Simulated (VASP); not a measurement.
# CSO (Cm) in VASP: notebook, part 2 of 2

VASP 6.6.1.

**3. Relaxation of cell and atoms, PBEsol, target pressure 20 GPa, at which the enthalpy is minimised**

This run uses another cell than the first one, of 14.09 Å³/atom, 1.244 times its volume.

File INCAR:

```
SYSTEM = CSO
PREC = Accurate
ENCUT = 600
EDIFF = 1E-6
ISMEAR = 0
SIGMA = 0.03
LREAL = .FALSE.
LASPH = .TRUE.
NELM = 80
ALGO = Normal
ISIF = 3
LWAVE = .FALSE.
LCHARG = .FALSE.
GGA = PS
IBRION = 2
NSW = 90
EDIFFG = -0.01
PSTRESS = 200.0
KPAR = 2
```

File KPOINTS:

```
regular mesh
0
G
  8 8 8
  0 0 0
```

File POSCAR:

```
CSO
1.0
    2.3235000000     -2.6245000000      0.0000000000
    2.3235000000      2.6245000000      0.0000000000
   -0.6172908800      0.0000000000      3.4654511900
C O S
1 1 1
Direct
    0.7020000000      0.7020000000      0.2880000000
    0.9230000000      0.9230000000      0.1200000000
    0.4670000000      0.4670000000      0.5480000000
```

Potentials or basis: VASP PAW PBE potentials, release 64 (C, O, S).

Started as:

```console
cat potpaw_PBE.64/C/POTCAR potpaw_PBE.64/O/POTCAR potpaw_PBE.64/S/POTCAR > POTCAR
mpirun -np 2 vasp_std > vasp.out
```

OUTCAR:

```text
SYSTEM = CSO
   PREC = Accurate
   ENCUT = 600
   EDIFF = 1E-6
   ISMEAR = 0
   LREAL = .FALSE.
   LASPH = .TRUE.
   NELM = 80
   ISIF = 3
   GGA = PS
   IBRION = 2
   NSW = 90
   EDIFFG = -0.01
   PSTRESS = 200.0

 ion  position               nearest neighbor table
   1  0.702  0.702  0.288-   2 1.27   3 1.54
   2  0.923  0.923  0.120-   1 1.27
   3  0.467  0.467  0.548-   1 1.54

  LATTYP: Found a base centered monoclinic cell.
 ALAT       =     4.6470000000
 B/A-ratio  =     1.1295459436
 C/A-ratio  =     0.7574779422
 COS(beta)  =    -0.1753667274

  Lattice vectors:

 A1 = (   2.3235000000,  -2.6245000000,   0.0000000000)
 A2 = (   2.3235000000,   2.6245000000,   0.0000000000)
 A3 = (  -0.6172908800,   0.0000000000,   3.4654511900)

Analysis of symmetry for initial positions (statically):
=====================================================================
 Subroutine PRICEL returns:
 Original cell was already a primitive cell.

 Routine SETGRP: Setting up the symmetry group for a
 base centered monoclinic supercell.

 Subroutine GETGRP returns: Found  2 space group operations
 (whereof  2 operations were pure point group operations)
 out of a pool of  4 trial point group operations.

[... 163 lines left out ...]
  ---------------------------------------------------
  free energy    TOTEN  =       -19.43074259 eV

  energy without entropy =      -19.43074259  energy(sigma->0) =      -19.43074259

------------------------ aborting loop because EDIFF is reached ----------------------------------------

  FORCE on cell =-STRESS in cart. coord.  units (eV):
  Direction    XX          YY          ZZ          XY          YZ          ZX
  --------------------------------------------------------------------------------------
  -------------------------------------------------------------------------------------
  Total       -4.1184148      2.5024494      1.8100624      0.0000000      0.0000000      5.6768634
  in kB     -156.1211114     94.8629982     68.6159535      0.0000000      0.0000000    215.1988704
  external PRESSURE =    -197.5473866 kB  Pullay stress =     200.0000000 kB
[... 827 lines left out ...]
      1     -19.1232      2.00000
      2     -11.8321      2.00000
      3      -4.7938      2.00000
      4      -2.5852      2.00000
      5      -1.8303      2.00000
      6      -0.9981      2.00000
      7       1.3663      2.00000
      8       1.8846      2.00000
      9       6.3156      0.00000
     10       7.0861      0.00000
     11      10.5017      0.00000
     12      13.1421      0.00000

 [... further k-points ...]

[... ionic steps 4 to 59 ...]

--------------------------------------- Ionic step       60  -------------------------------------------

 number of electron      16.0000004 magnetization

------------------------ aborting loop because EDIFF is reached ----------------------------------------
[... 73 lines left out ...]
--------------------------------------- Ionic step       62  -------------------------------------------

 number of electron      16.0000004 magnetization

 Free energy of the ion-electron system (eV)
  ---------------------------------------------------
  ext. energy  EPLUGINS =         0.00000000
  ---------------------------------------------------
  free energy    TOTEN  =       -19.64899297 eV

  energy without entropy =      -19.64899297  energy(sigma->0) =      -19.64899297

 E-fermi :   3.8678     XC(G=0): -10.7093

 val. band max:        3.7340732310   @ k =   0.5000   0.0000   0.0000
 cond. band min:       6.6096705118   @ k =   0.0000   0.0000   0.0000
 fundamental gap:      2.8755972809
 Fermi energy:         3.8677603618
[... 394 lines left out ...]
  energy  without entropy=      -19.6489929689  energy(sigma->0) =      -19.64899297

  enthalpy is  TOTEN    =       -15.2568312161 eV   P V=        4.3921617528

 reached required accuracy - stopping structural energy minimisation
```

OSZICAR:

```text
N       E                     dE             d eps       ncg     rms          rms(c)
DAV:   1     0.672572002011E+02    0.67257E+02   -0.85248E+03  3616   0.134E+03
DAV:   2    -0.164870432747E+02   -0.83744E+02   -0.78194E+02  4860   0.235E+02
DAV:   3    -0.205563545993E+02   -0.40693E+01   -0.40248E+01  4492   0.544E+01
DAV:   4    -0.206019106203E+02   -0.45556E-01   -0.45519E-01  4284   0.654E+00
[... 496 lines left out ...]
       N       E                     dE             d eps       ncg     rms          rms(c)
DAV:   1    -0.196489977739E+02    0.35474E-04   -0.45959E-04  3604   0.207E-01    0.190E-02
DAV:   2    -0.196489941927E+02    0.35812E-05   -0.93101E-06  4588   0.306E-02    0.791E-03
DAV:   3    -0.196489931058E+02    0.10869E-05   -0.14276E-06  2148   0.113E-02    0.394E-03
DAV:   4    -0.196489929689E+02    0.13690E-06   -0.60879E-07  1864   0.745E-03
  62 F= -.15256831E+02 E0= -.15256831E+02  d E =-.948768E-05
```

Wall time 20 min (2 MPI ranks of Intel Xeon Platinum 8259CL at 2.50GHz (Skylake/Cascade Lake), shared host); peak memory 0.24 GiB.

Results:

```
Free energy                                            : -19.6490 eV
Relaxed volume                                         : 11.73 Å³/atom
Relaxed cell                                           : a = 3.289 Å, b = 3.289 Å, c = 3.285 Å, α = 85.52°, β = 85.52°, γ = 94.57°
Space group after relaxing (to 0.05 Å)                 : R3m (No. 160)
Energy change on relaxing (the enthalpy is what falls) : -72.8 meV/atom
Ionic steps                                            : 62
Pressure after relaxing                                : 20.0 GPa
Largest force after relaxing                           : 0.009 eV/Å
Band gap on the k mesh                                 : 2.88 eV, indirect (least direct gap 2.90 eV)
```

Forces in eV/Å, atoms in the order of the input:
```
C   -0.005  0.000  0.003
O   -0.004  0.000  0.000
S    0.009  0.000 -0.003
```

The path:
```tsv
step	energy change (eV)	largest force (eV/Å)	pressure (GPa)	volume (Å³)
1	0.0000	5.8546	0.25	42.26
3	0.9731	10.5542	-2.36	42.11
5	2.3942	29.4763	78.55	36.88
7	0.1089	6.3757	31.35	38.71
9	46.1961	338.5013	341.69	36.49
11	0.0082	5.5522	24.57	39.06
13	0.8115	7.3277	-12.30	40.46
15	-0.2322	0.6973	15.17	39.16
17	-0.1238	3.1291	17.87	36.28
19	-0.0837	1.6442	23.30	35.31
21	-0.0929	1.2588	22.20	35.25
23	0.0393	2.1341	17.76	34.17
25	-0.0721	0.7035	20.16	34.57
27	-0.0751	0.7927	23.41	34.43
29	-0.1191	0.4795	22.60	34.63
31	-0.1803	0.5936	19.66	35.01
33	-0.1921	0.3529	20.64	35.06
35	-0.2202	0.1067	20.67	35.24
37	-0.2430	0.2417	19.13	35.40
39	-0.2370	0.1247	19.65	35.35
41	-0.2263	0.0544	20.12	35.26
43	-0.2211	0.1043	19.67	35.21
45	-0.2193	0.0494	19.94	35.20
47	-0.2158	0.0555	20.15	35.17
49	-0.2137	0.0353	19.96	35.15
51	-0.2140	0.0180	20.01	35.15
53	-0.2184	0.0494	19.93	35.19
55	-0.2163	0.0782	20.13	35.17
57	-0.2167	0.0102	20.03	35.17
59	-0.2195	0.0441	19.83	35.20
61	-0.2183	0.0214	19.93	35.19
62	-0.2183	0.0091	19.95	35.19
```

Final structure:
```
C O S
1.0
     2.20800   -2.41668    0.32100
     2.20800    2.41668    0.32100
    -0.09500    0.00000    3.28314
C O S
1 1 1
Direct
  0.72009 0.72009 0.29597
  0.94525 0.94525 0.07101
  0.42666 0.42666 0.58901
```

Levels at points of the mesh, in eV from the valence-band top:
```
           k point  band 4  band 5  band 6  band 7  band 8  band 9  band 10  band 11  band 12
(0.00, 0.00, 0.00)   -4.61   -4.61   -3.71   -0.84   -0.84    2.88     2.89     7.08    10.12
(0.50, 0.00, 0.00)   -6.30   -4.53   -4.52   -2.17    0.00    2.90     5.60     9.15    10.07
(0.50, 0.50, 0.00)   -7.54   -4.81   -4.62   -0.56   -0.42    3.25     5.07     6.45     9.08
(0.00, 0.00, 0.50)   -6.30   -4.53   -4.52   -2.18    0.00    2.90     5.61     9.14    10.08
(0.50, 0.00, 0.50)   -7.54   -4.82   -4.63   -0.57   -0.42    3.24     5.06     6.44     9.06
(0.50, 0.50, 0.50)   -6.41   -6.41   -6.10   -2.85   -2.84    6.21     6.22     6.62    11.88
```

Caveat: the cell is relaxed towards a set pressure, so the enthalpy falls and the energy may rise; the volume moved by over 15 % at a fixed basis, so the end points are rough; the PAW data sets were made with another functional, which shifts forces and pressure a little.
